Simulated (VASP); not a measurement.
Here is the system:

```
CELL_PARAMETERS angstrom
      1.54592    -2.67762     0.00000
      1.54592     2.67762     0.00000
      0.00000     0.00000     4.95145
ATOMIC_POSITIONS crystal
  Al 0.66667 0.33333 0.50007
  Al 0.33333 0.66667 0.00007
  N  0.66667 0.33333 0.88193
  N  0.33333 0.66667 0.38193
```

Computed with LDA (Ceperley-Alder, Perdew-Zunger), VASP's LDA PAW potentials (set 64) (plane waves; VASP). Settings: 600 eV cut-off, 12×12×6 Γ-centred mesh, Gaussian smearing of 0.050 eV, potentials Al N.

Each row applies one change to this cell, which was relaxed at other settings and keeps the small stress of the first row; the lattice and the other atoms are held fixed, and at a fixed cut-off the stress holds a Pulay part. Stress is in GPa, positive when the cell is compressed; gaps are those on the k-mesh, and 0.00 means metallic.

```csv
change,ΔE (meV/atom),σxx,σyy,σzz,"largest shear component, with its sign (GPa)",gap (eV)
none,0.0,-0.17,-0.17,-0.32,0.00,4.39
atom 4 (N) moved by 0.020 Å along z,1.0,0.30,0.30,-1.27,0.00,4.36
atom 4 (N) moved by -0.020 Å along z,1.0,-0.62,-0.62,0.76,0.00,4.42
atom 4 (N) moved by 0.040 Å along z,3.9,0.79,0.79,-2.10,0.00,4.33
atom 4 (N) moved by -0.040 Å along z,?,?,?,?,?,?
atom 4 (N) moved by 0.070 Å along z,11.5,1.55,1.55,-3.14,0.00,4.27
atom 4 (N) moved by -0.070 Å along z,13.5,-1.65,-1.65,4.10,0.00,4.48
atom 4 (N) moved by 0.100 Å along z,22.7,2.35,2.35,-3.97,0.00,4.21
atom 4 (N) moved by -0.100 Å along z,?,?,?,?,?,?
atom 4 (N) moved by 0.140 Å along z,42.5,3.48,3.48,-4.78,0.00,4.11
atom 4 (N) moved by -0.140 Å along z,59.1,-2.81,-2.81,10.70,0.00,4.40
atom 4 (N) moved by 0.180 Å along z,67.2,4.65,4.65,-5.31,0.00,4.01
atom 4 (N) moved by -0.180 Å along z,103.0,-3.33,-3.33,15.72,0.00,4.31
```

Some entries are withheld; supply them.

- atom 4 (N) moved by -0.040 Å along z, ΔE (meV/atom): 4.2
- atom 4 (N) moved by -0.040 Å along z, σxx: -1.05
- atom 4 (N) moved by -0.040 Å along z, σyy: -1.05
- atom 4 (N) moved by -0.040 Å along z, σzz: 1.98
- atom 4 (N) moved by -0.040 Å along z, largest shear component, with its sign (GPa): 0.00
- atom 4 (N) moved by -0.040 Å along z, gap (eV): 4.45
- atom 4 (N) moved by -0.100 Å along z, ΔE (meV/atom): 28.7
- atom 4 (N) moved by -0.100 Å along z, σxx: -2.19
- atom 4 (N) moved by -0.100 Å along z, σyy: -2.19
- atom 4 (N) moved by -0.100 Å along z, σzz: 6.62
- atom 4 (N) moved by -0.100 Å along z, largest shear component, with its sign (GPa): 0.00
- atom 4 (N) moved by -0.100 Å along z, gap (eV): 4.48

Failed runs are left out, and for metals the shear rows, which the mesh's noise covers.

The compound is AlN in the wurtzite structure.
